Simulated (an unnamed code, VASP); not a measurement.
# BN (BN (10-10), 6 units) in two plane-wave programs, part 2 of 2

Wanted: the spread between two codes on one cell, functional and k mesh. The cell is taken from a series of runs on this material, whose earlier steps may have relaxed, scaled, displaced or heated it; both programs get it as it stands.

VASP 6.6.1 and the unnamed code.

So far: The starting structure; VASP: single point, PBE.

### 3. The unnamed code: single point, PBE

Level of this step: the unnamed code beside VASP: Kohn-Sham DFT, plane waves, PBE (unnamed code).

The unnamed code runs on its default PAW (the set named soft_2) files.

The same cell, functional and mesh now go to the unnamed code, which takes its cutoff from its data sets.

input.yaml

```yaml
crystal:
  lattice:
    - [2.55, 0.0, 0.0]
    - [0.0, 4.22, 0.0]
    - [0.0, 0.0, 29.7779454915]
  atoms:
    - { symbol: B, position: [0.0, 0.0297079882, 0.3094522822] }
    - { symbol: "N", position: [0.0, 0.3572396144, 0.3037070299] }
    - { symbol: B, position: [0.5, 0.493542625, 0.3229174298] }
    - { symbol: "N", position: [0.5, 0.8678554376, 0.3234609008] }
    - { symbol: B, position: [0.5, 0.0051291567, 0.3770012359] }
    - { symbol: "N", position: [0.5, 0.3742405749, 0.3765523463] }
    - { symbol: B, position: [0.0, 0.4979307858, 0.4005934758] }
    - { symbol: "N", position: [0.0, 0.8742374241, 0.4004380625] }
    - { symbol: B, position: [0.0, 0.0009520556, 0.4505163324] }
    - { symbol: "N", position: [0.0, 0.374699626, 0.4506607284] }
    - { symbol: B, position: [0.5, 0.4997982149, 0.4752432611] }
    - { symbol: "N", position: [0.5, 0.874666536, 0.4750409385] }
    - { symbol: B, position: [0.5, -0.0002017867, 0.5247567387] }
    - { symbol: "N", position: [0.5, 0.3746665347, 0.5249590616] }
    - { symbol: B, position: [0.0, 0.5009520543, 0.5494836674] }
    - { symbol: "N", position: [0.0, 0.8746996237, 0.5493392716] }
    - { symbol: B, position: [0.0, -0.002069219, 0.5994065243] }
    - { symbol: "N", position: [0.0, 0.3742374184, 0.599561938] }
    - { symbol: B, position: [0.5, 0.5051291507, 0.6229987638] }
    - { symbol: "N", position: [0.5, 0.8742405679, 0.6234476542] }
    - { symbol: B, position: [0.5, -0.0064573882, 0.6770825692] }
    - { symbol: "N", position: [0.5, 0.3678554241, 0.6765391004] }
    - { symbol: B, position: [0.0, 0.5297079772, 0.6905477177] }
    - { symbol: "N", position: [0.0, 0.8572396037, 0.6962929697] }
kpoints:
  mp_grid: { grid: [10, 6, 1] }
hamiltonian:
  xc: pbe
scf:
  occupations: { method: fixed }
  convergence: { dr2_threshold: 1.0e-09 }
efield:
  axis: 3
  dipole_correction: true
  ramp_position: 0.97
  ramp_width: 0.06
output:
  eigenvalues: true
  dos: { projected: true, e_range: [-7, 7] }
  write_potential: true
  write_density: true
  volumetric_format: npy
checkpoint:
  write: end6.run
  compress: false
  write_wavefunctions: false
```

Started as:

```sh
dft run input.yaml --threads 4 --pin off --max-ram 8192MiB --backend cpu --events-out ev --progress --plain --runs-dir out
```

Numbers of over 12 decimals in the logs are rounded to 6 here.

Output:

```text
Engine: dft, aarch64-unknown-linux-gnu
Pseudopotentials: kind: paw
Pseudopotential: B, paw, valence charge 3, recommended cutoff 420 eV (normal), B.paw
Pseudopotential: N, paw, valence charge 5, recommended cutoff 420 eV (normal), N.paw
Functional definition: PBE
  parameter kappa = 0.804
  parameter beta = 0.066725
  exchange = pbe_x(kappa = kappa, mu = beta*pi^2/3)
  correlation = pbe_c(beta = beta)
Crystal: 24 atoms, lattice volume = 320.440 Å³
Basis set: ecut = 420 eV, 6265 PW (Γ)
Bands: 72, of which v1, the nominal top of the filled ones, is band 48 counted from 1 (47 counted from 0)
Symmetry: 2 space group operations
k-points: 24 of 60 (time reversal used)
Non-local potential: B, projectors of the file, l = 0: 2, l = 1: 2, l = 2: 1
Non-local potential: N, projectors of the file, l = 0: 2, l = 1: 2, l = 2: 1
PAW form: soft (Blöchl's): semilocal exchange-correlation on the pseudo side does not see the compensation charge
PAW one-centre angular grid: B, 110 points (default); XC on 64 Gauss nodes
PAW one-centre angular grid: N, 110 points (default); XC on 64 Gauss nodes
Initial density: superposition of atomic densities (neutral atoms: chi_scale 0, normalization atom), corrected by the library's trained network
Initial wavefunctions: pseudopotential atomic-orbital guess
Functional: x = pbe(κ = 0.804, μ = 0.219515), c = pbe(β = 0.066725)
SCF iter   1: F=—  HF=-6504.289605 eV  |F-HF|=—  |Δ(HF+E_count)|=         —  Δρ=4.34e-3  dr2=4.86e-2  ethr=1.77e-3  p=-0.000 e·Å  D=-1.10e-8 V/Å  ΔV_dip=0.00 eV  dr2_dipole=1.64e-9  V_vac-E_F(+/−)=6.21/6.21 eV  ⟨swp⟩=6.9  Hψ=7705  notcnv=0  defer=528
efield: sawtooth ramp at fractional position 0.9700 (set: `efield.ramp_position`, or a place that a band, a saddle search or an elastic batch's reference lends), width 0.0600; the density the first Hamiltonian is built on has a dipole p = -0.000 e·Å; the dipole correction subtracts the counter field D = -1.10e-8 V/Å, which shifts the + side's vacuum level by +0.00 eV against the − side's; the planar-averaged density in the ramp window peaks in size at 9.6e-6 e/Å³
preconditioner: auto → Resta (q_TF=auto, 2.232 Å⁻¹)  ε∞=2.4  [insulator: Δε(μ)=3.851 eV  Ē_g=16.909 eV  n_scr=50 (ndim 8)  ℏωp=20.3 eV  f_vac=0.514  ε∞_Penn≈2.4  vacuum switching on, ρ_ref=2.1e-2 e/Å³]
SCF iter   2: F=—  HF=-6504.280716 eV  |F-HF|=—  |Δ(HF+E_count)|=   8.89e-3  Δρ=1.95e-3  dr2=6.47e-3  ethr=5.06e-5  p=-0.000 e·Å  D=-1.05e-5 V/Å  ΔV_dip=0.00 eV  dr2_dipole=2.35e-9  V_vac-E_F(+/−)=6.35/6.35 eV  ⟨swp⟩=3.5  Hψ=3582  notcnv=0  defer=528
density mixer auto → msr1: gapped (density of states about μ 0.00 of a free-electron gas's, 50 screened modes)
SCF iter   3: F=—  HF=-6504.281849 eV  |F-HF|=—  |Δ(HF+E_count)|=   1.13e-3  Δρ=6.61e-4  dr2=9.49e-4  ethr=6.74e-6  p=0.000 e·Å  D=5.97e-6 V/Å  ΔV_dip=-0.00 eV  dr2_dipole=9.36e-10  V_vac-E_F(+/−)=6.40/6.40 eV  ⟨swp⟩=3.9  Hψ=2395  notcnv=0  defer=528
SCF iter   4: F=—  HF=-6504.282036 eV  |F-HF|=—  |Δ(HF+E_count)|=   1.86e-4  Δρ=1.68e-4  dr2=8.59e-5  ethr=9.88e-7  p=-0.000 e·Å  D=-1.66e-6 V/Å  ΔV_dip=0.00 eV  dr2_dipole=7.07e-11  V_vac-E_F(+/−)=6.45/6.45 eV  ⟨swp⟩=3.3  Hψ=2485  notcnv=0  defer=528
SCF iter   5: F=—  HF=-6504.282037 eV  |F-HF|=—  |Δ(HF+E_count)|=   1.17e-6  Δρ=5.65e-5  dr2=7.36e-6  ethr=8.95e-8  p=-0.000 e·Å  D=-2.01e-7 V/Å  ΔV_dip=0.00 eV  dr2_dipole=4.41e-13  V_vac-E_F(+/−)=6.45/6.45 eV  ⟨swp⟩=2.5  Hψ=2595  notcnv=0  defer=528
SCF iter   6: F=—  HF=-6504.281830 eV  |F-HF|=—  |Δ(HF+E_count)|=   2.07e-4  Δρ=1.79e-5  dr2=7.68e-7  ethr=7.66e-9  p=0.000 e·Å  D=3.75e-7 V/Å  ΔV_dip=-0.00 eV  dr2_dipole=3.48e-12  V_vac-E_F(+/−)=6.45/6.45 eV  ⟨swp⟩=2.7  Hψ=3366  notcnv=0  defer=528
SCF iter   7: F=—  HF=-6504.281830 eV  |F-HF|=—  |Δ(HF+E_count)|=   3.19e-7  Δρ=3.57e-6  dr2=2.89e-8  ethr=8.00e-10  p=-0.000 e·Å  D=-1.69e-7 V/Å  ΔV_dip=0.00 eV  dr2_dipole=1.62e-13  V_vac-E_F(+/−)=6.45/6.45 eV  ⟨swp⟩=2.1  Hψ=2399  notcnv=0  defer=528
SCF iter   8: F=—  HF=-6504.281830 eV  |F-HF|=—  |Δ(HF+E_count)|=   2.50e-8  Δρ=8.88e-7  dr2=1.92e-9  ethr=3.01e-11  p=-0.000 e·Å  D=-6.27e-8 V/Å  ΔV_dip=0.00 eV  dr2_dipole=2.51e-14  V_vac-E_F(+/−)=6.45/6.45 eV  ⟨swp⟩=2.5  Hψ=2775  notcnv=0  defer=528
SCF iter   9: F=-6504.281830 eV  HF=-6504.281830 eV  |F-HF|=6.00e-11  |Δ(HF+E_count)|=  4.92e-10  Δρ=3.46e-7  dr2=2.63e-10  ethr=1.04e-12  p=-0.000 e·Å  D=-3.86e-9 V/Å  ΔV_dip=0.00 eV  dr2_dipole=5.78e-15  V_vac-E_F(+/−)=6.45/6.45 eV  ⟨swp⟩=30.3  Hψ=16841  notcnv=0
SCF 1 converged in 9 iterations: F = -6504.281830 eV  dr2 = 2.63e-10
  greatest PAW one-centre occupation: 0.797 electrons in one spin orbital (limit 2), on the N atom at site 1 (counted from 0), in its partial waves of l = 0
WARN: The output density's exchange-correlation potential varies sharply where the density is thin. Do not read a vacuum level from v_tot or v_xc, or from such a field of the output density. On a cell that repeats whose density bears no net charge and no dipole along the vacuum's axis use v_es (v_loc + v_h of the components); under efield.dipole_correction with no amplitude use v_es + v_field, which holds any externa [...]
SCF converged after 9 iterations
Free energy (F): -6504.281830 eV
Harris-Foulkes:  -6504.281830 eV  (|F-HF|=6.00e-11)
Internal energy: -6504.281830 eV  (E = F + TS)
E sigma→0 (E₀):  -6504.281830 eV
Fermi energy:    1.313115 eV
Dipole field:    D = -0.000000 V/Å  (p = -0.000000 e·Å, saw-weighted, corrected)
Work function:   Φ+ = 6.4526 eV   Φ− = 6.4526 eV
Levels:          The Fermi level and band energies are counted from a zero that moves with the ramp; work functions are not
--- Per-component energies (eV) ---
  E_band       = -609.889943
  E_kinetic    = 2214.614564
  E_local      = -121524.105164  (includes V_loc(G=0)·N_el)
  E_nonlocal   = 681.448709
  E_hartree    = 59837.712174
  E_xc         = -1116.760625
  E_vxc        = -1388.303351  (∫ρ·V_xc dr)
  E_paw        = -2477.089184  (= ΣΔE_a)
  E_vpaw       = -268.971509  (= ΣTr[D̂ρ^β])
  E_aug_tail   = 0.001211  (compensation charges beyond the density's cutoff)
  E_efield     = 0.000000  (sawtooth field / dipole correction)
  E_vefield    = 0.000000  (∫n·V_field dr)
  E_ewald      = 55879.896486
  E_smearing   = -0.000000  (= −TS)
  E_closure    = -0.000000  (closes the sum)
  Σ components = -6504.281830   (vs F -6504.281830, Δ=0.00e0)
--- Band table (eV; the first three rows and the last of 24) ---
  k-point 0: bands = [... 44 lower, 0.9556, 1.1564, 1.2904, 1.3131, 6.6744, 6.6988, 7.6516, 7.7676, ... 20 higher]
  k-point 1: bands = [... 44 lower, 0.7382, 1.0612, 1.1192, 1.1225, 6.6055, 6.6293, 7.7215, 7.7885, ... 20 higher]
  k-point 2: bands = [... 44 lower, 0.2268, 0.6361, 1.0897, 1.1279, 6.3529, 6.3699, 7.8947, 7.9269, ... 20 higher]
  k-point 23: bands = [... 44 lower, -1.6089, -1.6089, 0.5131, 0.5131, 5.1732, 5.1732, 8.2192, 8.2192, ... 20 higher]
```

Elapsed: 28 s, on 4 threads of Arm Neoverse V1, shared host; peak memory 1.1 GiB.

### 4. Side by side

Known differences besides the potentials themselves: fixed occupations in the unnamed code, narrow Gaussian smearing in VASP; the cutoff is 420 eV in the unnamed code and 520 eV in VASP. Total energies have different zeros and are not compared.

Compared:

```csv
quantity,unnamed code,VASP,difference
gap on the k mesh (eV),3.860,3.861,0.000
```

A gap on the mesh is an upper bound, since the band edges may lie between its points. Where the cell holds vacuum, a pressure given here is an average over it and none of the material.

### 5. Outcome

```
difference in gap on the k mesh (single point, PBE) : -4.8e-4 eV
```

In words: The difference in gap on the k mesh is -4.8e-4 eV (single point, PBE), within the 0.08 eV picked in this series as the mark of a large difference. VASP runs on this material, other cells and data sets included, that failed, so that no pair exists: relaxation of the atoms, PBE (timeout). Such differences can come from data sets, numerical settings and the points named under the comparisons, not from the functional's error against experiment.

[Lines on the potential files, build, host, timing and source positions are cut from VASP's logs without a mark.]

[Logs are printed without paths, hosts, clocks, repeated set-up lines and the standing remarks that a program may print on its own settings, such as how far it seeks lower states.]

[Hosts, paths, dates, database ids (printed as entryN), source tags and the programs' standing remarks are cut or masked in the printed files.]

[VASP runs that did not converge can be left out without a line of their own.]
